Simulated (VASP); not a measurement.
A 63-atom supercell of C (diamond) holds Ge on the C site with a neighbouring C vacancy in charge state -1. It is relaxed twice, with the total moment held at 1 and at 3 μB. All values below come from PBE GGA, VASP's PBE PAW potentials (set 64) (plane waves; VASP). Settings: PREC = Normal, LREAL = Auto, ISYM = 0, NELECT = 253.0, EDIFF = 1E-5, 400 eV cut-off, 1×1×1 Γ-centred mesh, Gaussian smearing of 0.050 eV, potentials C Ge.

The cell is charged, with a uniform compensating background. The supercell is sampled at Γ alone, which is coarse: total energies, pressure and levels can be off, energies of defects by several tenths of an eV.

Question: Which spin state lies lower, and by how much?

Answer: The state with 1 μB lies lower, by 2.57 eV.

The cell is a supercell with a defect, built from C (diamond).
